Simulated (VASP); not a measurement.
# HfOs (Pm-3m) in VASP: vibrations by perturbation theory with PBEsol

Aim: the vibrations by perturbation theory of HfOs with PBEsol.

Program: VASP 6.6.1. These are calculated values, not measurements. Logs are shortened: lines on timing, memory, paths and dates and some standing lists are left out, and cuts for length are marked.

**1. The cell of the first run**

Symmetry: Pm-3m, No. 221, cubic system. The conventional cell has a = 3.222 Å, b = 3.222 Å, c = 3.222 Å, α = 90.00°, β = 90.00°, γ = 90.00°. Within 3.7 Å of Hf (site symmetry m-3m) lie 8 Os at 2.79 Å and 6 Hf at 3.22 Å. Os (site symmetry m-3m) has 8 Hf at 2.79 Å and 6 Os at 3.22 Å within 3.7 Å.

**2. Vibrations by perturbation theory, PBEsol**

Contents of INCAR:

```
ALGO = Normal
EDIFF = 1E-8
ENCUT = 520
GGA = PS
IBRION = 8
ISIF = 2
ISMEAR = 0
LASPH = True
LCHARG = False
LREAL = False
LWAVE = False
NELM = 80
NSW = 1
PREC = Accurate
SIGMA = 0.15
```

Contents of KPOINTS:

```
k-points
0
Gamma
  12 12 12
```

Contents of POSCAR:

```
HfOs
1.0
    3.2218506680      0.0000000000      0.0000000000
    0.0000000000      3.2218506680      0.0000000000
    0.0000000000      0.0000000000      3.2218506680
Hf Os
1 1
Direct
    0.0000000000      0.0000000000      0.0000000000
    0.5000000000      0.5000000000      0.5000000000
```

Potentials or basis: VASP PAW PBE potentials, release 64 (Hf_pv, Os).

Started as:

```console
$ cat potpaw_PBE.64/Hf_pv/POTCAR potpaw_PBE.64/Os/POTCAR > POTCAR
$ mpirun -np 1 vasp_std > vasp.out
```

OUTCAR:

```text
EDIFF = 1E-8
   ENCUT = 520
   GGA = PS
   IBRION = 8
   ISIF = 2
   ISMEAR = 0
   LASPH = True
   LREAL = False
   NELM = 80
   NSW = 1
   PREC = Accurate

 ion  position               nearest neighbor table
   1  0.000  0.000  0.000-   2 2.79   2 2.79   2 2.79   2 2.79   2 2.79   2 2.79   2 2.79   2 2.79

   2  0.500  0.500  0.500-   1 2.79   1 2.79   1 2.79   1 2.79   1 2.79   1 2.79   1 2.79   1 2.79

  LATTYP: Found a simple cubic cell.
 ALAT       =     3.2218506680

  Lattice vectors:

 A1 = (   3.2218506680,   0.0000000000,   0.0000000000)
 A2 = (   0.0000000000,   3.2218506680,   0.0000000000)
 A3 = (   0.0000000000,   0.0000000000,   3.2218506680)

Analysis of symmetry for initial positions (statically):
=====================================================================
 Subroutine PRICEL returns:
 Original cell was already a primitive cell.

 Routine SETGRP: Setting up the symmetry group for a
 simple cubic supercell.

 Subroutine GETGRP returns: Found 48 space group operations
 (whereof 48 operations were pure point group operations)
 out of a pool of 48 trial point group operations.

The static configuration has the point symmetry O_h .

Analysis of symmetry for dynamics (positions and initial velocities):
=====================================================================
 Subroutine PRICEL returns:
 Original cell was already a primitive cell.

 Routine SETGRP: Setting up the symmetry group for a
 simple cubic supercell.

 Subroutine GETGRP returns: Found 48 space group operations
 (whereof 48 operations were pure point group operations)
 out of a pool of 48 trial point group operations.

The dynamic configuration has the point symmetry O_h .

 Subroutine INISYM returns: Found 48 space group operations
 (whereof 48 operations are pure point group operations),
 and found     1 'primitive' translations

----------------------------------------------------------------------------------------

                                     Primitive cell

  volume of cell :      33.4438

  direct lattice vectors                    reciprocal lattice vectors
[... 543 lines left out ...]
  energy-cutoff  :      520.00
  volume of cell :       33.44
      direct lattice vectors                 reciprocal lattice vectors
     3.221850668  0.000000000  0.000000000     0.310380618  0.000000000  0.000000000
     0.000000000  3.221850668  0.000000000     0.000000000  0.310380618  0.000000000
     0.000000000  0.000000000  3.221850668     0.000000000  0.000000000  0.310380618

 POSITION                                       TOTAL-FORCE (eV/Angst)
 -----------------------------------------------------------------------------------
      0.00000      0.00000      0.00000         0.000000      0.000000      0.000000
      1.61093      1.61093      1.61093         0.000000      0.000000      0.000000
 -----------------------------------------------------------------------------------
    total drift:                                0.000000      0.000000     -0.000000

  FREE ENERGIE OF THE ION-ELECTRON SYSTEM (eV)
  ---------------------------------------------------
  free  energy   TOTEN  =       -24.1495916957 eV

  energy  without entropy=      -24.1473551634  energy(sigma->0) =      -24.14847343

[... ionic steps 2 to 3 ...]

--------------------------------------- Ionic step        4  -------------------------------------------

------------------------ aborting loop because EDIFF is reached ----------------------------------------

[... ionic steps 5 to 6 ...]

--------------------------------------- Ionic step        7  -------------------------------------------

 Free energy of the ion-electron system (eV)
  ---------------------------------------------------
  ---------------------------------------------------
  free energy    TOTEN  =        -0.21377975 eV

  energy without entropy =       -0.21377975

------------------------ aborting loop because EDIFF is reached ----------------------------------------

 INTERNAL STRAIN TENSOR  FOR ION    2  DIRECTION 1   (eV/Angst):
 -----------------------------------------------------------------------------
     0.06037 -0.00000  0.00000
    -0.00000 -0.01334  0.00000
     0.00000  0.00000 -0.01334

 INTERNAL STRAIN TENSOR FOR ION    2 for displacements in x,y,z  (eV/Angst):
          X           Y           Z          XY          YZ          ZX
  --------------------------------------------------------------------------------
  x     0.00000     0.00000     0.00000     0.00000     0.00000     0.00000
  y     0.00000     0.00000     0.00000     0.00000     0.00000     0.00000
  z     0.00000     0.00000     0.00000     0.00000     0.00000     0.00000

 SECOND DERIVATIVES (NOT SYMMETRIZED)
 ------------------------------------
               1X          1Y          1Z          2X          2Y          2Z
  1X    -8.415088   -0.000000    0.000000    8.415088    0.000000    0.000000
  1Y    -0.000000   -8.415088    0.000000    0.000000    8.415088   -0.000000
  1Z    -0.000000   -0.000000   -8.415088    0.000000    0.000000    8.415088
  2X     8.412604    0.000000   -0.000000   -8.412604   -0.000000    0.000000
  2Y    -0.000000    8.412604    0.000000    0.000000   -8.412604   -0.000000
  2Z     0.000000   -0.000000    8.412604   -0.000000    0.000000   -8.412604

 Eigenvectors and eigenvalues of the dynamical matrix
 ----------------------------------------------------

   1 f  =    4.725715 THz    29.692542 2PiTHz  157.632877 cm-1    19.543977 meV
             X         Y         Z           dx          dy          dz
      0.000000  0.000000  0.000000    -0.000000    0.000000    0.718300
      1.610925  1.610925  1.610925    -0.000000    0.000000   -0.695734
[... 21 lines left out ...]
   6 f/i=    0.000349 THz     0.002190 2PiTHz    0.011628 cm-1     0.001442 meV
             X         Y         Z           dx          dy          dz
      0.000000  0.000000  0.000000    -0.609606    0.254727   -0.218038
      1.610925  1.610925  1.610925    -0.629378    0.262989   -0.225110

--------------------------------------------------------------------------------------------------------

 ELASTIC MODULI CONTR FROM IONIC RELAXATION (kBar)
 Direction    XX          YY          ZZ          XY          YZ          ZX
 --------------------------------------------------------------------------------
 XX           0.0000      0.0000      0.0000      0.0000      0.0000      0.0000
 YY           0.0000      0.0000      0.0000      0.0000      0.0000      0.0000
 ZZ           0.0000      0.0000      0.0000      0.0000      0.0000      0.0000
 XY           0.0000      0.0000      0.0000      0.0000      0.0000      0.0000
 YZ           0.0000      0.0000      0.0000      0.0000      0.0000      0.0000
 ZX           0.0000      0.0000      0.0000      0.0000      0.0000      0.0000
 --------------------------------------------------------------------------------
```

OSZICAR:

```text
N       E                     dE             d eps       ncg     rms          rms(c)
DAV:   1     0.714382026753E+02    0.71438E+02   -0.95016E+03  2184   0.132E+03
DAV:   2    -0.207167971773E+02   -0.92155E+02   -0.85747E+02  2574   0.342E+02
[... 45 lines left out ...]
RMM:   8    -0.213781007348E+00    0.10223E-04   -0.54104E-08  8252   0.158E-03    0.595E-04
RMM:   9    -0.213779881709E+00    0.11256E-05    0.59803E-11  8973   0.417E-04    0.247E-04
RMM:  10    -0.213779685591E+00    0.19612E-06   -0.42912E-09  9103   0.149E-04    0.174E-04
RMM:  11    -0.213779710010E+00   -0.24419E-07   -0.91522E-09  9177   0.824E-05    0.216E-05
RMM:  12    -0.213779751586E+00   -0.41576E-07   -0.18149E-08  9780   0.688E-05    0.194E-05
RMM:  13    -0.213779747004E+00    0.45825E-08   -0.19084E-08  9661   0.595E-05    0.188E-06
 Linear response finished
```

stdout:

```text
POSCAR found type information on POSCAR HfOs
 POSCAR found :  2 types and       2 ions
 scaLAPACK will be used
 -----------------------------------------------------------------------------
|                                                                             |
|                                                                             |
|     You enforced a specific xc type in the INCAR file but a different       |
|     I HOPE YOU KNOW WHAT YOU ARE DOING!                                     |
|                                                                             |
 -----------------------------------------------------------------------------

 LDA part: xc-table for (Slater+PW92), standard interpolation
 POSCAR, INCAR and KPOINTS ok, starting setup
 FFT: planning ... GRIDC
 FFT: planning ... GRID_SOFT
 FFT: planning ... GRID
 WAVECAR not read
 entering main loop
 Linear response reoptimize wavefunctions to high precision
 Linear response DOF=           2
 Linear response progress:
 first order change of Fermi-energy   0.48361E-03
 force on displaced ion       1 direction 1 :  -8.415  -0.000  -0.000
 Linear response progress:
 first order change of Fermi-energy  -0.44502E-03
 force on displaced ion       2 direction 1 :  -8.413   0.000  -0.000
 Linear response finished
```

Wall time 4 min (1 thread of Intel Xeon 8259CL, shared host); peak memory 0.35 GiB.

What came out:

```
Highest phonon frequency at Γ : 158 cm⁻¹
```

Phonon frequencies in cm⁻¹ (negative: imaginary):
| q point | frequencies |
| --- | --- |
| (0.000, 0.000, 0.000) | 0 0 0 158 158 158 |

Caveat: spin-orbit coupling is left out, which moves the levels of the heavy elements.
